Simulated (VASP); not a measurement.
# H2Ir24O in VASP: single point with PBEsol

Aim: the single point of H2Ir24O with PBEsol.

All numbers are computed with VASP 6.6.1; they aren't measurements. Logs are shortened: lines on timing, memory, paths and dates and some standing lists are left out, and cuts for length are marked.

### 1 The cell of the first run

The cell holds a slab with vacuum, 27 atoms: a = 5.431 Å, b = 8.146 Å, c = 18.651 Å, α = 90.00°, β = 90.00°, γ = 60.00°.

### 2 Single point, PBEsol

INCAR

```
PREC     = Accurate       # precision mode
ENCUT    = 520            # plane-wave cutoff, eV
EDIFF    = 1E-6           # SCF threshold, eV
ISMEAR   = -1             # smearing method
SIGMA    = 0.05           # smearing width, eV
LREAL    = Auto         
LASPH    = T              # aspherical terms in the spheres
NELM     = 80             # most SCF steps
ALGO     = Normal         # electronic algorithm
ISIF     = 2              # what is computed and relaxed
LWAVE    = F              # write WAVECAR
LCHARG   = T              # write CHGCAR
GGA      = PS             # functional
LELF     = T              # ELF
LVHAR    = T            
NBANDS   = 131            # bands
```

KPOINTS

```
regular mesh
0
Gamma
  2 2 1
```

POSCAR

```
H2Ir24O
1.0
    5.4305800000      0.0000000000      0.0000000000
    4.0729350000      7.0545300000      0.0000000000
    0.0000000000      0.0000000000     18.6510750000
Ir O H
24 1 2
Direct
    0.0000000000      0.0000000000      0.0536162125
    0.5000018414      0.0000000000      0.0536162125
   -0.0000072233      0.3333319158      0.0536162125
    0.4999946182      0.3333319158      0.0536162125
    0.0000039677      0.6666638316      0.0536162125
    0.5000058091      0.6666638316      0.0536162125
    0.1627192465      0.1090221461      0.1712555443
    0.6586227398      0.1124242154      0.1705638951
    0.1620459477      0.4455009760      0.1686122650
    0.6598766400      0.4449339644      0.1708266146
    0.1639167174      0.7805764523      0.1699794784
    0.6615028860      0.7803354724      0.1709338470
   -0.1767321676      0.2209360510      0.2887608355
    0.3338936421      0.2138909325      0.2843428596
   -0.1653982500      0.5528220874      0.2855760325
    0.3495244285      0.5483710467      0.2858870065
   -0.1661275948      0.8856436928      0.2881120793
    0.3389842055      0.8830779655      0.2888680679
    0.0034288799     -0.0056275896      0.4058157506
    0.5115827914     -0.0073144490      0.4051133782
    0.0086887279      0.3317301082      0.4025826930
    0.5061863025      0.3252236506      0.4020358076
   -0.0028760673      0.6621560898      0.4043305815
    0.5091601155      0.6533532354      0.4039499064
    0.4892074608      0.3243164321      0.5364462906
    0.6869400865      0.3016784959      0.5393040348
    0.3660520675      0.4625963742      0.5435986934
```

Potentials or basis: VASP PAW PBE potentials, release 64 (Ir, O, H).

Command:

```
> cat potpaw_PBE.64/Ir/POTCAR potpaw_PBE.64/O/POTCAR potpaw_PBE.64/H/POTCAR > POTCAR
> mpirun -np 1 vasp_std > vasp.out
```

OUTCAR:

```text
PREC = Accurate
   ENCUT = 520
   EDIFF = 1E-6
   ISMEAR = -1
   LREAL = Auto
   LASPH = T
   NELM = 80
   ISIF = 2
   GGA = PS

 ion  position               nearest neighbor table
   1  0.000  0.000  0.054-  11 2.67   7 2.68   8 2.71   3 2.72   2 2.72   4 2.72   2 2.72   5 2.72
                             6 2.72
   2  0.500  0.000  0.054-   8 2.67  12 2.68   7 2.71   4 2.72   1 2.72   1 2.72   6 2.72   5 2.72
                             3 2.72
   3  1.000  0.333  0.054-   9 2.65   7 2.71  10 2.71   6 2.72   1 2.72   4 2.72   4 2.72   5 2.72
                             2 2.72
   4  0.500  0.333  0.054-   9 2.67  10 2.67   8 2.68   5 2.72   2 2.72   3 2.72   1 2.72   3 2.72
                             6 2.72
   5  0.000  0.667  0.054-   9 2.65  11 2.68  12 2.71   4 2.72   6 2.72   6 2.72   1 2.72   2 2.72
                             3 2.72
   6  0.500  0.667  0.054-  11 2.68  12 2.69  10 2.69   3 2.72   5 2.72   5 2.72   2 2.72   4 2.72
                             1 2.72
   7  0.163  0.109  0.171-  14 2.61  11 2.67   1 2.68  12 2.69   3 2.71   8 2.71   2 2.71  13 2.71
                            18 2.71   8 2.72  10 2.73   9 2.74
   8  0.659  0.112  0.171-  14 2.62   2 2.67   4 2.68  13 2.69  12 2.70   9 2.71   7 2.71   1 2.71
                            10 2.71  17 2.71   7 2.72  11 2.72
   9  0.162  0.446  0.169-   3 2.65   5 2.65   4 2.67  15 2.67  10 2.70   8 2.71  14 2.71  16 2.72
[... 16 lines left out ...]
                            15 2.71   8 2.71  18 2.73  16 2.77
  18  0.339  0.883  0.289-  12 2.67  14 2.68  20 2.69  24 2.69  15 2.69  19 2.69  17 2.70  16 2.70
                            11 2.70   7 2.71  17 2.73  13 2.78
  19  0.003  0.994  0.406-  20 2.68  18 2.69  17 2.70  22 2.70  13 2.71  23 2.72  20 2.75  24 2.76
                            21 2.76
  20  0.512  0.993  0.405-  17 2.66  23 2.67  19 2.68  18 2.69  22 2.69  14 2.74  21 2.75  19 2.75
                            24 2.77
  21  0.009  0.332  0.403-  23 2.66  24 2.67  22 2.68  15 2.68  14 2.68  13 2.69  20 2.75  22 2.76
                            19 2.76
  22  0.506  0.325  0.402-  25 2.51  13 2.59  21 2.68  16 2.68  24 2.68  20 2.69  19 2.70  14 2.71
                            23 2.75  21 2.76
  23  0.997  0.662  0.404-  21 2.66  20 2.67  17 2.68  24 2.69  15 2.70  19 2.72  24 2.75  22 2.75
                            16 2.76
  24  0.509  0.653  0.404-  16 2.66  21 2.67  22 2.68  23 2.69  15 2.69  18 2.69  23 2.75  19 2.76
                            20 2.77
  25  0.489  0.324  0.536-  27 0.99  26 1.00  22 2.51
  26  0.687  0.302  0.539-  25 1.00
  27  0.366  0.463  0.544-  25 0.99

  LATTYP: Found a simple monoclinic cell.
 ALAT       =     5.4305800000
 B/A-ratio  =     3.4344535943
 C/A-ratio  =     1.3228755912
 COS(beta)  =    -0.1889822457

  Lattice vectors:

 A1 = (   5.4305800000,   0.0000000000,   0.0000000000)
 A2 = (   0.0000000000,   0.0000000000, -18.6510750000)
 A3 = (  -1.3576450000,   7.0545300000,   0.0000000000)

Analysis of symmetry for initial positions (statically):
=====================================================================
 Subroutine PRICEL returns:
 Original cell was already a primitive cell.

 Routine SETGRP: Setting up the symmetry group for a
 simple monoclinic supercell.

 Subroutine GETGRP returns: Found  1 space group operations
 (whereof  1 operations were pure point group operations)
 out of a pool of  4 trial point group operations.

The static configuration has the point symmetry C_1 .

Analysis of symmetry for dynamics (positions and initial velocities):
=====================================================================
 Subroutine PRICEL returns:
 Original cell was already a primitive cell.

 Routine SETGRP: Setting up the symmetry group for a
 simple monoclinic supercell.

 Subroutine GETGRP returns: Found  1 space group operations
 (whereof  1 operations were pure point group operations)
 out of a pool of  4 trial point group operations.

The dynamic configuration has the point symmetry C_1 .

 Subroutine INISYM returns: Found  1 space group operations
 (whereof  1 operations are pure point group operations),
 and found     1 'primitive' translations

----------------------------------------------------------------------------------------

                                     Primitive cell

  volume of cell :     714.5262

  direct lattice vectors                    reciprocal lattice vectors
     5.430580000  0.000000000  0.000000000     0.184142394 -0.106314666  0.000000000
     4.072935000  7.054530000  0.000000000     0.000000000  0.141752888  0.000000000
     0.000000000  0.000000000 18.651075000     0.000000000  0.000000000  0.053616212

  length of vectors
     5.430580000  8.145869692 18.651075000     0.212629324  0.141752888  0.053616212

  position of ions in fractional coordinates (direct lattice)
     0.000000000  0.000000000  0.053616213
     0.500001841  0.000000000  0.053616213
     0.999992777  0.333331916  0.053616213
     0.499994618  0.333331916  0.053616213
     0.000003968  0.666663832  0.053616213
     0.500005809  0.666663832  0.053616213
[... 19 lines left out ...]
     0.686940087  0.301678496  0.539304035
     0.366052068  0.462596374  0.543598693

  ion indices of the primitive-cell ions
   primitive index   ion index
                 1           1
                 2           2
                 3           3
                 4           4
                 5           5
                 6           6
[... 19 lines left out ...]
                26          26
                27          27

----------------------------------------------------------------------------------------

 KPOINTS: regular mesh

Automatic generation of k-mesh.
 Grid dimensions read from file:
 generate k-points for:    2    2    1

 Generating k-lattice:

  Cartesian coordinates                     Fractional coordinates (reciprocal lattice)
     0.092071197 -0.053157333  0.000000000     0.500000000  0.000000000  0.000000000
     0.000000000  0.070876444  0.000000000     0.000000000  0.500000000  0.000000000
     0.000000000  0.000000000  0.053616212     0.000000000  0.000000000  1.000000000

  Length of vectors
     0.106314662  0.070876444  0.053616212

  Shift w.r.t. Gamma in fractional coordinates (k-lattice)
     0.000000000  0.000000000  0.000000000

 Subroutine IBZKPT returns following result:
 ===========================================

 Found      4 irreducible k-points:

 Following reciprocal coordinates:
            Coordinates               Weight
  0.000000  0.000000  0.000000      1.000000
  0.500000 -0.000000  0.000000      1.000000
  0.000000  0.500000  0.000000      1.000000
  0.500000  0.500000  0.000000      1.000000
   k-points           NKPTS =      4   k-points in BZ     NKDIM =      4   number of bands    NBANDS=    131
   number of dos      NEDOS =    301   number of ions     NIONS =     27
   total plane-waves  NPLWV = 358400
   dimension x,y,z NGX =    40 NGY =   64 NGZ =  140
   dimension x,y,z NGXF=    80 NGYF=  128 NGZF=  280
   ions per type =              24   1   2
   NGX,Y,Z   is equivalent  to a cutoff of  12.25, 13.06, 12.48 a.u.
   NGXF,Y,Z  is equivalent  to a cutoff of  24.49, 26.12, 24.96 a.u.
 SYSTEM =  unknown system
   PREC   = accura    normal or accurate (medium, high low for compatibility)
   ISTART =      0    job   : 0-new  1-cont  2-samecut
   ICHARG =      2    charge: 1-file 2-atom 10-const
   ISPIN  =      1    spin polarized calculation?
   LNONCOLLINEAR =      F non collinear calculations
   LSORBIT =      F    spin-orbit coupling
   LASPH  =      T    aspherical Exc in radial PAW
   ENCUT  =  520.0 eV  38.22 Ry    6.18 a.u.  10.10 15.15 34.68*2*pi/ulx,y,z
   NELM   =     80;   NELMIN=  2; NELMDL= -5     # of ELM steps
   EDIFF  = 0.1E-05   stopping-criterion for ELM
   LREAL  =      T    real-space projection
   EDIFFG = 0.1E-04   stopping-criterion for IOM
   NSW    =      0    number of steps for IOM
   IBRION =     -1    ionic relax: 0-MD 1-quasi-New 2-CG
   NFREE  =      0    steps in history (QN), initial steepest desc. (CG)
   ISIF   =      2    stress and relaxation
   ISYM   =      2    0-nonsym 1-usesym 2-fastsym
   POTIM  = 0.5000    time-step for ionic-motion
   TEBEG  =    0.0;   TEEND  =   0.0 temperature during run
   PSTRESS=    0.0 pullay stress
   NELECT =     224.0000    total number of electrons
   NUPDOWN=      -1.0000    fix difference up-down
   EMIN   =  10.00;   EMAX   =-10.00  energy-range for DOS
   EFERMI =   0.00;   METHOD = LEGACY
   ISMEAR =    -1;   SIGMA  =   0.05  broadening in eV -4-tet -1-fermi 0-gaus
   EFERMI_NEDOS =   21; number of points for ismear=-14 and -15
   IALGO  =     38    algorithm
   IMIX   =      4    mixing-type and parameters
     AMIX     =   0.40;   BMIX     =  1.00
     AMIX_MAG =   1.60;   BMIX_MAG =  1.00
  volume/ion in A,a.u.               =      26.46       178.59
  Fermi-wavevector in a.u.,A,eV,Ry     =   1.112119  2.101601 16.827818  1.236810
  Thomas-Fermi vector in A             =   2.248690
   LORBIT       =      0    0 simple, 1 ext, 2 COOP (PROOUT), +10 PAW based schemes
   GGA     = PS    functional components
   LHFCALC =     F    Hartree Fock is set to
   AEXX    =    0.0000 exact exchange contribution
   IVDW    =     0    specifies the selected vdW correction
   LEPSILON=     F    determine dielectric tensor
   LRPA    =     F    only Hartree local field effects (RPA)
 non-spin polarized calculation
  energy-cutoff  :      520.00
  volume of cell :      714.53
 maximum number of plane-waves:     19292
   NGX = 21   NGY = 31   NGZ = 69

 number of electron     224.0000006 magnetization

 Free energy of the ion-electron system (eV)
  ---------------------------------------------------
  ext. energy  EPLUGINS =         0.00000000
  ---------------------------------------------------
  free energy    TOTEN  =      -239.26666340 eV

  energy without entropy =     -239.01339108  energy(sigma->0) =     -239.14002724

 E-fermi :   2.3369     XC(G=0):  -7.9537

 val. band max:        2.3319481137   @ k =   0.0000   0.5000   0.0000
 cond. band min:       2.3414283298   @ k =   0.0000   0.0000   0.0000
 fundamental gap:      0.0094802161
 Fermi energy:         2.3369423590

 k-point     1 :       0.0000    0.0000    0.0000
  band No.  band energies     occupation
      1     -19.0895      2.00000
      2      -8.3553      2.00000
      3      -6.8595      2.00000
      4      -6.8264      2.00000
      5      -5.6573      2.00000
      6      -5.6310      2.00000
[... 497 lines left out ...]
    123       3.1713      0.00000
    124       3.1948      0.00000
 [bands above 124 left out]

------------------------ aborting loop because EDIFF is reached ----------------------------------------

  FORCE on cell =-STRESS in cart. coord.  units (eV):
  Direction    XX          YY          ZZ          XY          YZ          ZX
  --------------------------------------------------------------------------------------
  -------------------------------------------------------------------------------------
  Total      -44.5825007    -16.0434385      2.7384516      3.3713868      3.8091458     -0.6283767
  in kB      -99.9670412    -35.9740941      6.1404115      7.5596379      8.5412220     -1.4090048
  external PRESSURE =     -43.2669079 kB  Pullay stress =       0.0000000 kB

 VOLUME and BASIS-vectors are now :
 -----------------------------------------------------------------------------
  energy-cutoff  :      520.00
  volume of cell :      714.53
      direct lattice vectors                 reciprocal lattice vectors
     5.430580000  0.000000000  0.000000000     0.184142394 -0.106314666  0.000000000
     4.072935000  7.054530000  0.000000000     0.000000000  0.141752888  0.000000000
     0.000000000  0.000000000 18.651075000     0.000000000  0.000000000  0.053616212

 POSITION                                       TOTAL-FORCE (eV/Angst)
 -----------------------------------------------------------------------------------
      0.00000      0.00000      1.00000        -0.085422      0.097266     -0.307743
      2.71530      0.00000      1.00000        -0.010115     -0.089127     -0.129920
      6.78818      2.35150      1.00000        -0.154198     -0.149593     -0.107477
      4.07290      2.35150      1.00000         0.140983     -0.077192     -0.231431
      2.71530      4.70300      1.00000        -0.057533      0.074640     -0.096486
      5.43060      4.70300      1.00000         0.055019     -0.058040      0.036785
[... 19 lines left out ...]
      4.95920      2.12820     10.05860        -0.547996      0.095038      0.008510
      3.87200      3.26340     10.13870         0.061326     -0.340030     -0.108817
 -----------------------------------------------------------------------------------
    total drift:                               -0.000585      0.001288      0.001079

  FREE ENERGIE OF THE ION-ELECTRON SYSTEM (eV)
  ---------------------------------------------------
  free  energy   TOTEN  =      -239.2666633973 eV

  energy  without entropy=     -239.0133910829  energy(sigma->0) =     -239.14002724
```

It took 52 min on 1 thread of Intel Xeon 8259CL, shared host; peak memory 0.86 GiB.

What came out:

```yaml
Free_energy: -239.2667 eV
Largest_force: 1.546 eV/Å
Band_gap_on_the_k_mesh: zero (bands 112 and 113 overlap by 0.45 eV)
```

Forces in eV/Å, atoms in the order of the input:
```
Ir  -0.085  0.097 -0.308
Ir  -0.010 -0.089 -0.130
Ir  -0.154 -0.150 -0.107
Ir   0.141 -0.077 -0.231
Ir  -0.058  0.075 -0.096
Ir   0.055 -0.058  0.037
Ir  -0.292  0.179 -0.186
Ir   0.319 -0.401  0.024
Ir  -0.066 -0.041  0.692
Ir   0.376 -0.170 -0.426
Ir  -0.308 -0.212  0.407
Ir   0.106 -0.194 -0.075
Ir   0.890 -0.677 -0.813
Ir   0.170  0.688  0.753
Ir   0.653 -0.220  0.144
Ir  -1.380  0.619  0.318
Ir   0.434 -0.162 -0.396
Ir  -0.276  0.273 -0.241
Ir   0.281 -0.196 -0.262
Ir  -0.487  0.204 -0.091
Ir  -0.242 -0.366  0.139
Ir  -0.406  0.324  1.325
Ir   0.304 -0.241 -0.169
Ir  -0.073  0.773  0.044
O    0.595  0.267 -0.250
H   -0.548  0.095  0.009
H    0.061 -0.340 -0.109
```

Levels at points of the mesh, in eV from the Fermi level:
```csv
k point,band 107,band 108,band 109,band 110,band 111,band 112,band 113,band 114,band 115,band 116
"(0.00, 0.00, 0.00)",-0.30,-0.24,-0.05,0.00,0.05,0.08,0.09,0.10,0.15,0.20
"(0.50, 0.00, 0.00)",-0.81,-0.70,-0.55,-0.49,-0.43,-0.40,-0.32,-0.25,-0.09,-0.06
"(0.00, 0.50, 0.00)",-0.01,0.02,0.05,0.06,0.07,0.14,0.33,0.41,0.68,0.69
"(0.50, 0.50, 0.00)",-0.81,-0.79,-0.75,-0.68,-0.52,-0.49,-0.22,-0.18,0.08,0.13
```

Caveat: the k points lie up to 0.59 Å⁻¹ apart; the PAW data sets were made with another functional, which shifts forces and pressure a little; spin-orbit coupling is left out, which moves the levels of the heavy elements.
